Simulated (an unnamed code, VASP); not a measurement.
## GaN (F-43m) in two plane-wave programs

Aim: how closely do two programs agree when they are given the same cell, functional and k mesh? The cell is taken from a series of runs on this material, whose earlier steps may have relaxed, scaled, displaced or heated it; both programs get it as it stands.

Method: plane waves, with VASP 6.6.1 beside it; r2SCAN, in the unnamed code.

## (1) Starting point

The structure is cubic, space group F-43m (No. 216). The conventional cell has a = 4.498 Å, b = 4.498 Å, c = 4.498 Å, α = 90.00°, β = 90.00°, γ = 90.00°. Ga has 4 N at 1.95 Å nearest. Nearest to N lie 4 Ga at 1.95 Å. Farther neighbours and most contacts between anions are not listed.

## (2) the unnamed code: relaxation of cell and atoms, r2SCAN

The unnamed code runs on its default PAW (the set named soft_2) files.

The relaxed volume is the usual yardstick between codes: in a stiff, nearly cubic crystal its relative difference is about their pressure difference at one cell divided by the bulk modulus.

File input.yaml:

```yaml
crystal:
  lattice:
    - [0.0, 2.2490604, 2.2490604]
    - [2.2490604, 0.0, 2.2490604]
    - [2.2490604, 2.2490604, 0.0]
  atoms:
    - { symbol: Ga, position: [0.0, 0.0, 0.0] }
    - { symbol: "N", position: [0.25, 0.25, 0.25] }
basis:
  ecutwfc: 500
  xc_grid: 2
hamiltonian:
  xc: r2scan
kpoints:
  mp_grid: { grid: [11, 11, 11] }
scf:
  occupations: { method: fixed }
  max_iter: 100
relax:
  f_tol: 0.005
  max_steps: 60
  cell: {}
output:
  forces: true
  stress: true
checkpoint:
  write: "../cell.run"
  compress: false
  write_wavefunctions: false
  write_every: 100000
```

Launch:

```bash
> dft run input.yaml --threads 4 --pin off --max-ram 7536MiB --backend cpu --events-out ev --progress --plain --runs-dir out
```

Numbers of over 12 decimals in the logs are rounded to 6 here.

The program printed:

```text
Engine: dft, aarch64-unknown-linux-gnu
Pseudopotentials: kind: paw
Pseudopotential: Ga, paw, valence charge 13, recommended cutoff 500 eV (meta_gga), Ga.paw
Pseudopotential: N, paw, valence charge 5, recommended cutoff 500 eV (meta_gga), N.paw
Functional definition: r2SCAN
  parameter k0 = 0.174
  parameter k1 = 0.065
  parameter a1 = 4.9479
  exchange = r2scan_x(k0 = k0, k1 = k1, a1 = a1)
  correlation = r2scan_c
Crystal: 2 atoms, lattice volume = 22.753 Å³
Basis set: ecut = 500 eV, 561 PW (Γ), exchange–correlation on 48×48×48 points (8 copies of the dense FFT grid, shifted against one another)
Bands: 13, of which v1, the nominal top of the filled ones, is band 9 counted from 1 (8 counted from 0)
Symmetry: 24 space group operations
Space group: F-43m (ITA 216), of the structure as read, at distance tolerance 2.8e-5 Å
k-points: 56 of 1331 (time reversal used)
Non-local potential: Ga, projectors of the file, l = 0: 2, l = 1: 2, l = 2: 3, l = 3: 1
Non-local potential: N, projectors of the file, l = 0: 2, l = 1: 2, l = 2: 1
PAW form: soft (Blöchl's): semilocal exchange-correlation on the pseudo side does not see the compensation charge
PAW frozen core: Ga, regenerated for the run's functional (the file was generated under x = pbe(κ = 0.804, μ = 0.219515), c = pbe(β = 0.066725))
PAW frozen core: N, regenerated for the run's functional (the file was generated under x = pbe(κ = 0.804, μ = 0.219515), c = pbe(β = 0.066725))
PAW one-centre angular grid: Ga, 590 points (default); XC on 160 Gauss nodes
PAW one-centre angular grid: N, 302 points (default); XC on 160 Gauss nodes
Initial density: superposition of atomic densities (neutral atoms: chi_scale 0, normalization atom), corrected by the library's trained network
Initial wavefunctions: pseudopotential atomic-orbital guess
Functional: x = r2scan, c = r2scan; τ floored in thin density (d = 2e-4 eV/Å³)
SCF iter   1: F=—  HF=-4176.341543 eV  |F-HF|=—  |Δ(HF+E_count)|=         —  Δρ=1.24e-2  dr2=1.34e-2  dr2_τ=9.52e-2  ethr=1.77e-3  ⟨swp⟩=4.3  Hψ=3354  notcnv=0  defer=64
preconditioner: auto → none  [insulator: Δε(μ)=2.134 eV  Ē_g=19.926 eV  n_scr=8 (ndim 8)  ℏωp=33.0 eV  f_vac=0.001  ε∞_Penn≈3.7]
SCF iter   2: F=—  HF=-4176.373127 eV  |F-HF|=—  |Δ(HF+E_count)|=   3.16e-2  Δρ=4.55e-3  dr2=2.94e-3  dr2_τ=1.07e-4  ethr=7.44e-5  ⟨swp⟩=2.1  Hψ=1802  notcnv=0  defer=110
SCF iter   3: F=—  HF=-4176.373206 eV  |F-HF|=—  |Δ(HF+E_count)|=   7.91e-5  Δρ=3.16e-3  dr2=7.38e-4  dr2_τ=6.23e-5  ethr=1.64e-5  ⟨swp⟩=2.1  Hψ=1295  notcnv=0  defer=110
SCF iter   4: F=—  HF=-4176.373303 eV  |F-HF|=—  |Δ(HF+E_count)|=   9.68e-5  Δρ=7.54e-4  dr2=9.99e-5  dr2_τ=3.08e-5  ethr=4.10e-6  ⟨swp⟩=3.0  Hψ=1347  notcnv=0  defer=110
SCF iter   5: F=—  HF=-4176.373293 eV  |F-HF|=—  |Δ(HF+E_count)|=   1.03e-5  Δρ=1.43e-4  dr2=4.48e-6  dr2_τ=2.48e-7  ethr=5.55e-7  ⟨swp⟩=2.2  Hψ=994  notcnv=0  defer=13
SCF iter   6: F=—  HF=-4176.373292 eV  |F-HF|=—  |Δ(HF+E_count)|=   7.52e-7  Δρ=9.88e-5  dr2=2.15e-6  dr2_τ=1.20e-7  ethr=2.49e-8  ⟨swp⟩=2.0  Hψ=1083  notcnv=0
SCF iter   7: F=—  HF=-4176.373292 eV  |F-HF|=—  |Δ(HF+E_count)|=   2.92e-7  Δρ=4.76e-5  dr2=5.03e-7  dr2_τ=5.28e-9  ethr=1.19e-8  ⟨swp⟩=1.0  Hψ=728  notcnv=0  defer=2
SCF iter   8: F=-4176.373291 eV  HF=-4176.373291 eV  |F-HF|=1.43e-8  |Δ(HF+E_count)|=   9.16e-8  Δρ=9.88e-6  dr2=2.28e-8  dr2_τ=1.80e-10  ethr=5.56e-10  ⟨swp⟩=2.9  Hψ=2543  notcnv=0
SCF 1 converged in 8 iterations: F = -4176.373291 eV  dr2 = 2.28e-8
  greatest PAW one-centre occupation: 0.995 electrons in one spin orbital (limit 2), on the Ga atom at site 0 (counted from 0), in its partial waves of l = 2
relax step   1: F+E_penalty+E_count = -4176.37329143 eV  Δ(F+E_penalty+E_count) = +0.000e0 eV  max|allowed force component| = 1.758e-16 eV/Å  Δτ_max = 0.0000 Å  P = -0.031 GPa  Ω = 22.753 Å³  (8 SCF iters, dr2 threshold 1.00e-7 eV, accepted)
Initial density: handed on by an earlier stage of this run
Initial wavefunctions: pseudopotential atomic-orbital guess (no wavefunctions were taken with the density)
iter 1 solved again at ethr=1.88e-8 eV; its pass at ethr=3.10e-3 eV (dr2=3.39e-6 eV) is discarded
SCF iter   1: F=—  HF=-4176.373288 eV  |F-HF|=—  |Δ(HF+E_count)|=         —  Δρ=9.90e-6  dr2=2.30e-8  dr2_τ=1.84e-10  ethr=1.88e-8  ⟨swp⟩=3.0  Hψ=5530  notcnv=0  defer=40
preconditioner: auto → none  [insulator: Δε(μ)=2.168 eV  Ē_g=19.801 eV  n_scr=8 (ndim 8)  ℏωp=33.0 eV  f_vac=0.001  ε∞_Penn≈3.8]
SCF iter   2: F=—  HF=-4176.373291 eV  |F-HF|=—  |Δ(HF+E_count)|=   3.67e-6  Δρ=5.16e-6  dr2=3.24e-9  dr2_τ=1.12e-9  ethr=1.28e-10  ⟨swp⟩=2.1  Hψ=946  notcnv=0  defer=21
SCF iter   3: F=—  HF=-4176.373291 eV  |F-HF|=—  |Δ(HF+E_count)|=  6.53e-10  Δρ=1.92e-6  dr2=3.46e-10  dr2_τ=2.13e-11  ethr=1.80e-11  ⟨swp⟩=2.8  Hψ=1173  notcnv=0  defer=21
SCF iter   4: F=—  HF=-4176.373291 eV  |F-HF|=—  |Δ(HF+E_count)|=  1.28e-10  Δρ=6.00e-7  dr2=3.09e-11  dr2_τ=5.30e-13  ethr=1.92e-12  ⟨swp⟩=3.0  Hψ=1358  notcnv=0  defer=21
SCF iter   5: F=-4176.373291 eV  HF=-4176.373291 eV  |F-HF|=0.00e0  |Δ(HF+E_count)|=  9.09e-12  Δρ=6.19e-8  dr2=6.17e-13  dr2_τ=4.67e-14  ethr=1.00e-12  ⟨swp⟩=5.0  Hψ=2899  notcnv=0
SCF 2 converged in 5 iterations: F = -4176.373291 eV  dr2 = 6.17e-13
relax step   2: F+E_penalty+E_count = -4176.37329144 eV  Δ(F+E_penalty+E_count) = -1.013e-8 eV  max|allowed force component| = 1.758e-16 eV/Å  Δτ_max = 0.0000 Å  P = -0.031 GPa  Ω = 22.753 Å³  stress off target by 3.07e-2 GPa  SCF on the basis re-selected at this cell (its energy is not comparable with the rows above)  (5 SCF iters)
basis re-selected at this cell: Δ(F+E_penalty+E_count) = -1.013e-8 eV, ΔP = +0.001 GPa vs the last step (what re-selecting the basis moved, of the pressure what is left beyond the Pulay correction that the steps carried, after the strain that the cell walked since its last selection, with what the two solves' SCF thresholds leave and, on support functions, any second-order correction that the steps lacked; it is no m [...]
SCF converged after 5 iterations
Free energy (F): -4176.373291 eV
Harris-Foulkes:  -4176.373291 eV  (|F-HF|=0.00e0)
Internal energy: -4176.373291 eV  (E = F + TS)
E sigma→0 (E₀):  -4176.373291 eV
Fermi energy:    9.464086 eV
--- Per-component energies (eV) ---
  E_band       = -15.068624
  E_kinetic    = 247.074570
  E_local      = -1948.599049  (includes V_loc(G=0)·N_el)
  E_nonlocal   = 476.370236
  E_hartree    = 899.017667
  E_xc         = -121.772225
  E_vxc        = -143.639901  (∫ρ·V_xc dr)
  E_paw        = -2137.212888  (= ΣΔE_a)
  E_vpaw       = -452.161330  (= ΣTr[D̂ρ^β])
  E_aug_tail   = -0.000022  (compensation charges beyond the density's cutoff)
  E_vtau       = 7.851553  (kinetic-family band-sum trace: ∫τ·v_τ [+ j·A + Jᵃ·Aᵃ] dr)
  E_ewald      = -1590.568947
  E_core_change = -0.682634  (= ΣΔE_core)
  E_smearing   = -0.000000  (= −TS)
  E_closure    = 0.000000  (closes the sum)
  Σ components = -4176.373291   (vs F -4176.373291, Δ=0.00e0)
--- Forces (eV/Å), atoms counted from 1 ---
  atom   1  Ga     0.00000000    -0.00000000     0.00000000
  atom   2  N     -0.00000000     0.00000000    -0.00000000
  max |Σ_I F_I| component: 1.85e-17 eV/Å
--- Stress (GPa, compression-positive) ---
       -0.030650       0.000000      -0.000000
        0.000000      -0.030650       0.000000
       -0.000000       0.000000      -0.030650
  P = ⅓ Tr σ = -0.0307 GPa (-0.307 kbar)
--- Relaxed structure (1 steps of the walk, 1 accepted, 1 SCFs on fresh bases) ---
  F+E_penalty+E_count = -4176.37329144 eV   max|allowed force component| = 1.758e-16 eV/Å   (the final SCF, on the basis selected at the relaxed cell)
  cell:  # Å, volume = 22.7527 Å³
    - [0.0, 2.2490604, 2.2490604]
    - [2.2490604, 0.0, 2.2490604]
    - [2.2490604, 2.2490604, 0.0]
  atoms:
    - { symbol: Ga, position: [0.0, 0.0, 0.0] }
    - { symbol: N, position: [0.25, 0.25, 0.25] }
```

It took 1.9 s on 4 threads of Arm Neoverse V1, shared host; peak memory 0.33 GiB.

[end of part 1 of 2]

[Lines on the potential files, build, host, timing and source positions are cut from VASP's logs without a mark.]

[Logs are printed without paths, hosts, clocks, repeated set-up lines and the standing remarks that a program may print on its own settings, such as how far it seeks lower states.]

[Hosts, paths, dates, database ids (printed as entryN), source tags and the programs' standing remarks are cut or masked in the printed files.]

[VASP runs that did not converge can be left out without a line of their own.]
